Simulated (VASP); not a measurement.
All values below come from PBE GGA, VASP's PBE PAW potentials (set 64) (plane waves; VASP).

VASP ran on this input.

### INCAR
```
! general
SYSTEM   =  InAs(110) slab
PREC     =  Normal
ENCUT    =  400
LREAL    =  F
LASPH    =  T

! electronic loop
EDIFF    =  1E-5
NELM     =  100
NELMIN   =  4
ALGO     =  Normal
LMAXMIX  =  4

! smearing
ISMEAR   =  0
SIGMA    =  0.05

! functional
GGA      =  PE

! ions
IBRION   =  2
NSW      =  50
ISIF     =  2
EDIFFG   =  -0.03

! output
LWAVE    =  T
LCHARG   =  F

! other
LDIPOL   =  T
IDIPOL   =  3
DIPOL    =  0.5 0.5 0.5
```

### POSCAR
```
InAs(110) slab
1
    6.1897182090     0.0000000000     0.0000000000
    0.0000000000     4.3767916232     0.0000000000
   -0.0000000000    -0.0000000000    28.4514595454
In As
6 6
Direct
  0.0000000000   0.0000000000   0.6922920000
  0.5000000000   0.5000000000   0.6153750000
  0.0000000000   0.0000000000   0.5384580000
  0.5000000000   0.5000000000   0.4615420000
  1.0000000000   0.0000000000   0.3846250000
  0.5000000000   0.5000000000   0.3077080000
  0.2500000000   0.0000000000   0.6153750000
  0.7500000000   0.5000000000   0.6922920000
  0.2500000000   0.0000000000   0.4615420000
  0.7500000000   0.5000000000   0.5384580000
  0.2500000000   0.0000000000   0.3077080000
  0.7500000000   0.5000000000   0.3846250000
```

**KPOINTS**
```
Automatic mesh
0
Gamma
4 5 1
0 0 0
```

POTCAR, in this order: In_d As (PBE.64 set). Program: vasp_std.

What VASP printed:

OUTCAR:
```
 ion  position               nearest neighbor table
   1  0.000  0.000  0.692-   8 2.68   8 2.68   7 2.68
   2  0.500  0.500  0.615-   7 2.68   7 2.68  10 2.68   8 2.68
   3  0.000  0.000  0.538-   9 2.68  10 2.68  10 2.68   7 2.68
   4  0.500  0.500  0.462-  10 2.68   9 2.68   9 2.68  12 2.68
   5  0.000  0.000  0.385-  12 2.68  12 2.68   9 2.68  11 2.68
   6  0.500  0.500  0.308-  11 2.68  11 2.68  12 2.68
   7  0.250  0.000  0.615-   2 2.68   2 2.68   3 2.68   1 2.68
   8  0.750  0.500  0.692-   1 2.68   1 2.68   2 2.68
   9  0.250  0.000  0.462-   3 2.68   4 2.68   4 2.68   5 2.68
  10  0.750  0.500  0.538-   4 2.68   3 2.68   3 2.68   2 2.68
  11  0.250  0.000  0.308-   6 2.68   6 2.68   5 2.68
  12  0.750  0.500  0.385-   5 2.68   5 2.68   6 2.68   4 2.68
  LATTYP: Found a simple orthorhombic cell.
 ALAT       =     4.3767916232
 B/A-ratio  =     1.4142135934
 C/A-ratio  =     6.5005286965
 Subroutine PRICEL returns:
 Original cell was already a primitive cell.
 Subroutine GETGRP returns: Found  4 space group operations
The static configuration has the point symmetry C_1h.
 The point group associated with its full space group is C_2v.
The dynamic configuration has the point symmetry C_1h.
 Subroutine INISYM returns: Found  4 space group operations
 Subroutine IBZKPT returns following result:
 Found      9 irreducible k-points:

 Following reciprocal coordinates:
            Coordinates               Weight
  0.000000  0.000000  0.000000      1.000000
  0.250000  0.000000  0.000000      2.000000
  0.500000  0.000000  0.000000      1.000000
  0.000000  0.200000  0.000000      2.000000
  0.250000  0.200000  0.000000      4.000000
  0.500000  0.200000  0.000000      2.000000
  0.000000  0.400000  0.000000      2.000000
  0.250000  0.400000  0.000000      4.000000
  0.500000  0.400000  0.000000      2.000000
   k-points           NKPTS =      9   k-points in BZ     NKDIM =      9   number of bands    NBANDS=     64
   number of dos      NEDOS =    301   number of ions     NIONS =     12
   total plane-waves  NPLWV = 100800
   dimension x,y,z NGX =    30 NGY =   24 NGZ =  140
   dimension x,y,z NGXF=    60 NGYF=   48 NGZF=  280
   ions per type =               6   6
   PREC   = normal    normal or accurate (medium, high low for compatibility)
   ISTART =      0    job   : 0-new  1-cont  2-samecut
   ICHARG =      2    charge: 1-file 2-atom 10-const
   ISPIN  =      1    spin polarized calculation?
   LNONCOLLINEAR =      F non collinear calculations
   LSORBIT =      F    spin-orbit coupling
   INIWAV =      1    electr: 0-lowe 1-rand  2-diag
   ENCUT  =  400.0 eV  29.40 Ry    5.42 a.u.  10.09  7.14 46.40*2*pi/ulx,y,z
   NELM   =    100;   NELMIN=  4; NELMDL= -5     # of ELM steps
   EDIFF  = 0.1E-04   stopping-criterion for ELM
   LREAL  =      F    real-space projection
   NLSPLINE    = F    spline interpolate recip. space projectors
   LMAXMIX     =    4 max onsite mixed and CHGCAR
   VOSKOWN=      0    Vosko Wilk Nusair interpolation
   EDIFFG = -.3E-01   stopping-criterion for IOM
   NSW    =     50    number of steps for IOM
   NBLOCK =      1;   KBLOCK =     50    inner block; outer block
   IBRION =      2    ionic relax: 0-MD 1-quasi-New 2-CG
   NFREE  =      1    steps in history (QN), initial steepest desc. (CG)
   ISIF   =      2    stress and relaxation
   ISYM   =      2    0-nonsym 1-usesym 2-fastsym
   TEIN   =    0.0    initial temperature
   TEBEG  =    0.0;   TEEND  =   0.0 temperature during run
   SMASS  =  -3.00    Nose mass-parameter (am)
   PSTRESS=    0.0 pullay stress
   NELECT =     108.0000    total number of electrons
   EFERMI =   0.00;   METHOD = LEGACY
   ISMEAR =     0;   SIGMA  =   0.05  broadening in eV -4-tet -1-fermi 0-gaus
   IALGO  =     38    algorithm
   LDIAG  =      T    sub-space diagonalisation (order eigenvalues)
   IMIX   =      4    mixing-type and parameters
...
```

### OSZICAR
```
...
DAV:   8    -0.445358809619E+02   -0.25045E-04   -0.12971E-05   896   0.380E-02    0.219E-02
DAV:   9    -0.445359174650E+02   -0.36503E-04   -0.19802E-05   880   0.209E-02    0.103E-02
DAV:  10    -0.445359260852E+02   -0.86202E-05   -0.34975E-06   856   0.217E-02
   5 F= -.44535926E+02 E0= -.44535926E+02  d E =-.268906E+00
       N       E                     dE             d eps       ncg     rms          rms(c)
DAV:   1    -0.440878144900E+02    0.44810E+00   -0.32515E+02  1536   0.747E+01    0.293E+00
DAV:   2    -0.446509971320E+02   -0.56318E+00   -0.58355E+00  1496   0.132E+01    0.732E-01
DAV:   3    -0.446678817907E+02   -0.16885E-01   -0.20010E-01  1568   0.275E+00    0.906E-01
DAV:   4    -0.446683487854E+02   -0.46699E-03   -0.69786E-03  1768   0.548E-01    0.738E-01
DAV:   5    -0.446686096558E+02   -0.26087E-03   -0.97894E-04  1504   0.177E-01    0.316E-01
DAV:   6    -0.446688793019E+02   -0.26965E-03   -0.14271E-03  1336   0.177E-01    0.178E-01
DAV:   7    -0.446689198053E+02   -0.40503E-04   -0.24341E-04  1392   0.105E-01    0.807E-02
DAV:   8    -0.446689391323E+02   -0.19327E-04   -0.23363E-05   936   0.300E-02    0.436E-02
DAV:   9    -0.446689747621E+02   -0.35630E-04   -0.38984E-05   976   0.246E-02    0.189E-02
DAV:  10    -0.446689901398E+02   -0.15378E-04   -0.69356E-06   872   0.204E-02    0.521E-03
DAV:  11    -0.446690080381E+02   -0.17898E-04   -0.39934E-06   872   0.110E-02    0.197E-03
DAV:  12    -0.446690148782E+02   -0.68400E-05   -0.11859E-06   824   0.972E-03
   6 F= -.44669015E+02 E0= -.44669015E+02  d E =-.401995E+00
       N       E                     dE             d eps       ncg     rms          rms(c)
DAV:   1    -0.446607801602E+02    0.82279E-02   -0.12904E+01  1152   0.124E+01    0.132E+00
DAV:   2    -0.447148481621E+02   -0.54068E-01   -0.59163E-01  1680   0.453E+00    0.372E-01
DAV:   3    -0.447141455558E+02    0.70261E-03   -0.14455E-02  1576   0.169E+00    0.296E-01
DAV:   4    -0.447139984559E+02    0.14710E-03   -0.33454E-03  1576   0.459E-01    0.182E-01
DAV:   5    -0.447140215708E+02   -0.23115E-04   -0.48671E-04  1536   0.159E-01    0.103E-01
DAV:   6    -0.447140345772E+02   -0.13006E-04   -0.14731E-04  1496   0.232E-01    0.208E-02
DAV:   7    -0.447140440919E+02   -0.95146E-05   -0.76855E-05  1288   0.657E-02
   7 F= -.44714044E+02 E0= -.44714044E+02  d E =-.450292E-01
       N       E                     dE             d eps       ncg     rms          rms(c)
DAV:   1    -0.447136987553E+02    0.33582E-03   -0.48201E-01  1168   0.240E+00    0.227E-01
DAV:   2    -0.447153659654E+02   -0.16672E-02   -0.17947E-02  1592   0.681E-01    0.452E-02
DAV:   3    -0.447153853083E+02   -0.19343E-04   -0.65135E-04  1624   0.192E-01    0.488E-02
DAV:   4    -0.447153880488E+02   -0.27405E-05   -0.60784E-05  1288   0.519E-02
   8 F= -.44715388E+02 E0= -.44715388E+02  d E =-.463732E-01
       N       E                     dE             d eps       ncg     rms          rms(c)
DAV:   1    -0.446958783464E+02    0.19507E-01   -0.11526E+01  1200   0.118E+01    0.106E+00
DAV:   2    -0.447332411434E+02   -0.37363E-01   -0.40024E-01  1712   0.381E+00    0.378E-01
DAV:   3    -0.447328828539E+02    0.35829E-03   -0.65047E-03  1480   0.767E-01    0.288E-01
DAV:   4    -0.447327377517E+02    0.14510E-03   -0.95574E-04  1544   0.235E-01    0.178E-01
DAV:   5    -0.447327403008E+02   -0.25491E-05   -0.11573E-04  1472   0.955E-02    0.119E-01
DAV:   6    -0.447327436806E+02   -0.33798E-05   -0.87414E-05  1360   0.900E-02
   9 F= -.44732744E+02 E0= -.44732744E+02  d E =-.173556E-01
       N       E                     dE             d eps       ncg     rms          rms(c)
DAV:   1    -0.447266396793E+02    0.61006E-02   -0.34023E+00  1200   0.636E+00    0.515E-01
DAV:   2    -0.447357855989E+02   -0.91459E-02   -0.97295E-02  1704   0.185E+00    0.158E-01
DAV:   3    -0.447357835011E+02    0.20978E-05   -0.19636E-03  1576   0.388E-01    0.133E-01
DAV:   4    -0.447357722388E+02    0.11262E-04   -0.19466E-04  1648   0.925E-02    0.904E-02
DAV:   5    -0.447357737884E+02   -0.15496E-05   -0.14986E-05   744   0.388E-02
  10 F= -.44735774E+02 E0= -.44735774E+02  d E =-.203857E-01
       N       E                     dE             d eps       ncg     rms          rms(c)
DAV:   1    -0.447153657732E+02    0.20406E-01   -0.10566E+01  1328   0.111E+01    0.986E-01
DAV:   2    -0.447470208840E+02   -0.31655E-01   -0.33933E-01  1784   0.349E+00    0.358E-01
DAV:   3    -0.447466198393E+02    0.40104E-03   -0.42092E-03  1520   0.780E-01    0.278E-01
DAV:   4    -0.447465428986E+02    0.76941E-04   -0.10224E-03  1480   0.255E-01    0.189E-01
DAV:   5    -0.447465599220E+02   -0.17023E-04   -0.65248E-05  1248   0.622E-02    0.147E-01
DAV:   6    -0.447465507936E+02    0.91284E-05   -0.11469E-04  1448   0.158E-01    0.203E-02
DAV:   7    -0.447465587750E+02   -0.79814E-05   -0.70831E-05  1064   0.663E-02
  11 F= -.44746559E+02 E0= -.44746559E+02  d E =-.107850E-01
       N       E                     dE             d eps       ncg     rms          rms(c)
DAV:   1    -0.447347844599E+02    0.11766E-01   -0.57329E+00  1312   0.812E+00    0.680E-01
DAV:   2    -0.447503807087E+02   -0.15596E-01   -0.16710E-01  1792   0.247E+00    0.235E-01
DAV:   3    -0.447502346749E+02    0.14603E-03   -0.23648E-03  1504   0.562E-01    0.188E-01
DAV:   4    -0.447502151014E+02    0.19574E-04   -0.47836E-04  1520   0.167E-01    0.135E-01
DAV:   5    -0.447502235796E+02   -0.84781E-05   -0.24692E-05   880   0.420E-02
  12 F= -.44750224E+02 E0= -.44750224E+02  d E =-.144498E-01
       N       E                     dE             d eps       ncg     rms          rms(c)
DAV:   1    -0.447372360072E+02    0.12979E-01   -0.60693E+00  1152   0.859E+00    0.761E-01
DAV:   2    -0.447568952211E+02   -0.19659E-01   -0.21208E-01  1584   0.255E+00    0.215E-01
DAV:   3    -0.447568666100E+02    0.28611E-04   -0.53141E-03  1704   0.799E-01    0.188E-01
DAV:   4    -0.447568214959E+02    0.45114E-04   -0.59759E-04  1704   0.158E-01    0.130E-01
DAV:   5    -0.447568227971E+02   -0.13012E-05   -0.85289E-05  1304   0.642E-02
  13 F= -.44756823E+02 E0= -.44756823E+02  d E =-.659922E-02
       N       E                     dE             d eps       ncg     rms          rms(c)
DAV:   1    -0.447567481661E+02    0.73330E-04   -0.48407E-02  1200   0.768E-01    0.664E-02
DAV:   2    -0.447569030554E+02   -0.15489E-03   -0.16286E-03  1584   0.252E-01    0.242E-02
DAV:   3    -0.447569042431E+02   -0.11878E-05   -0.37383E-05  1056   0.655E-02    0.190E-02
DAV:   4    -0.447569062090E+02   -0.19659E-05   -0.79361E-06   768   0.221E-02
  14 F= -.44756906E+02 E0= -.44756906E+02  d E =-.668263E-02
       N       E                     dE             d eps       ncg     rms          rms(c)
DAV:   1    -0.447506344185E+02    0.62698E-02   -0.31217E+00  1208   0.595E+00    0.479E-01
DAV:   2    -0.447588826612E+02   -0.82482E-02   -0.87400E-02  1632   0.174E+00    0.157E-01
DAV:   3    -0.447588945672E+02   -0.11906E-04   -0.18760E-03  1768   0.513E-01    0.139E-01
DAV:   4    -0.447588883323E+02    0.62349E-05   -0.19715E-04  1520   0.917E-02    0.986E-02
DAV:   5    -0.447588904987E+02   -0.21664E-05   -0.16266E-05   728   0.334E-02
  15 F= -.44758890E+02 E0= -.44758890E+02  d E =-.198429E-02
       N       E                     dE             d eps       ncg     rms          rms(c)
DAV:   1    -0.447586563258E+02    0.23201E-03   -0.23420E-01  1216   0.162E+00    0.120E-01
DAV:   2    -0.447591696525E+02   -0.51333E-03   -0.52377E-03  1648   0.387E-01    0.310E-02
DAV:   3    -0.447591773302E+02   -0.76777E-05   -0.10184E-04  1488   0.796E-02    0.322E-02
DAV:   4    -0.447591787418E+02   -0.14116E-05   -0.56928E-06   704   0.144E-02
  16 F= -.44759179E+02 E0= -.44759179E+02  d E =-.227253E-02
```

File OUTCAR:
```
------------------------ aborting loop because EDIFF is reached ----------------------------------------
  FORCE on cell =-STRESS in cart. coord.  units (eV):
  Direction    XX          YY          ZZ          XY          YZ          ZX
  --------------------------------------------------------------------------------------
  Total       -1.2838427     -1.9998838     -0.5639984      0.0000000      0.0000000      0.0000000
  in kB       -2.6686468     -4.1570385     -1.1723497      0.0000000      0.0000000      0.0000000
  external PRESSURE =      -2.6660116 kB  Pullay stress =       0.0000000 kB
  volume of cell :      770.78
      direct lattice vectors                 reciprocal lattice vectors
     6.189718209  0.000000000  0.000000000     0.161558243  0.000000000  0.000000000
     0.000000000  4.376791623  0.000000000     0.000000000  0.228477864  0.000000000
     0.000000000  0.000000000 28.451459545     0.000000000  0.000000000  0.035147582
 POSITION                                       TOTAL-FORCE (eV/Angst)
 -----------------------------------------------------------------------------------
      5.85663      0.00000     19.22056         0.001342      0.000000     -0.025425
      3.21584      2.18840     17.63794        -0.003620      0.000000     -0.018239
      0.09611      0.00000     15.26524         0.001312      0.000000     -0.008979
      3.19097      2.18840     13.18622         0.001312      0.000000      0.008979
      0.12099      0.00000     10.81352        -0.003620      0.000000      0.018239
      2.76177      2.18840      9.23090         0.001342      0.000000      0.025425
      1.65925      0.00000     17.47351         0.029375      0.000000     -0.003413
      4.56197      2.18840     19.97453        -0.012728      0.000000     -0.004318
      1.63192      0.00000     13.07598        -0.015682      0.000000     -0.023864
      4.72678      2.18840     15.37548        -0.015682      0.000000      0.023864
      1.46711      0.00000      8.47693        -0.012728      0.000000      0.004318
      4.75411      2.18840     10.97795         0.029375      0.000000      0.003413
 -----------------------------------------------------------------------------------
    total drift:                                0.000628      0.000000     -0.000036
  FREE ENERGIE OF THE ION-ELECTRON SYSTEM (eV)
  ---------------------------------------------------
  free  energy   TOTEN  =       -44.7591787418 eV

  energy  without entropy=      -44.7591787418  energy(sigma->0) =      -44.75917874

 reached required accuracy - stopping structural energy minimisation
```
(Selected blocks of OUTCAR.)

### CONTCAR
```
InAs(110) slab
   1.00000000000000
     6.1897182089999996    0.0000000000000000    0.0000000000000000
     0.0000000000000000    4.3767916231999999    0.0000000000000000
     0.0000000000000000    0.0000000000000000   28.4514595453999988
  In              As
     6     6
Direct
     0.9461860852763265    0.0000000000000000    0.6755562599941415
     0.5195462275113495    0.5000000000000000    0.6199310974263504
     0.0155279829281730    0.0000000000000000    0.5365361307546532
     0.5155279829281729    0.5000000000000000    0.4634638692453468
     0.0195462275113496    0.0000000000000000    0.3800689025736496
     0.4461860852763266    0.5000000000000000    0.3244437400058586
     0.2680658721385633    0.0000000000000000    0.6141515127768419
     0.7370237042728075    0.5000000000000000    0.7020563501846293
     0.2636501278727800    0.0000000000000000    0.4595890643100612
     0.7636501278727801    0.5000000000000000    0.5404109356899388
     0.2370237042728074    0.0000000000000000    0.2979436498153711
     0.7680658721385634    0.5000000000000000    0.3858484872231581
```

**OUTCAR**
```
 val. band max:       -0.8286808700   @ k =   0.0000   0.0000   0.0000

 cond. band min:      -0.3582115379   @ k =   0.0000   0.0000   0.0000


 Fermi energy:        -0.5986385523

 k-point     1 :       0.0000    0.0000    0.0000
  band No.  band energies     occupation
      1     -15.3172      2.00000
      2     -15.3169      2.00000
      3     -15.2238      2.00000
      4     -15.2202      2.00000
      5     -15.1765      2.00000
      6     -15.1712      2.00000
      7     -15.1684      2.00000
      8     -15.1684      2.00000
      9     -15.1459      2.00000
     10     -15.1063      2.00000
     11     -15.1063      2.00000
     12     -15.1056      2.00000
     13     -15.0742      2.00000
     14     -15.0504      2.00000
     15     -15.0438      2.00000
     16     -15.0406      2.00000
     17     -15.0234      2.00000
     18     -15.0192      2.00000
     19     -15.0063      2.00000
     20     -15.0007      2.00000
     21     -14.9952      2.00000
     22     -14.9936      2.00000
     23     -14.9779      2.00000
     24     -14.9629      2.00000
     25     -14.9614      2.00000
     26     -14.9571      2.00000
     27     -14.9480      2.00000
     28     -14.9451      2.00000
     29     -14.9410      2.00000
     30     -14.9383      2.00000
     31     -12.0626      2.00000
     32     -11.6975      2.00000
     33     -11.1380      2.00000
     34     -10.7267      2.00000
     35     -10.5162      2.00000
     36     -10.4679      2.00000
     37      -6.2573      2.00000
     38      -5.9873      2.00000
     39      -5.3416      2.00000
     40      -4.8683      2.00000
     41      -4.1585      2.00000
     42      -3.4628      2.00000
     43      -3.3951      2.00000
     44      -3.0142      2.00000
     45      -2.7629      2.00000
     46      -2.5511      2.00000
     47      -2.4670      2.00000
     48      -2.1388      2.00000
     49      -1.9544      2.00000
     50      -1.4086      2.00000
     51      -1.2111      2.00000
...
```

Unless said otherwise, spin-orbit coupling is left out, though it shifts the bands of the heavy elements here.

The cell is a thin slab with vacuum, built from InAs (zinc blende): (110) face.
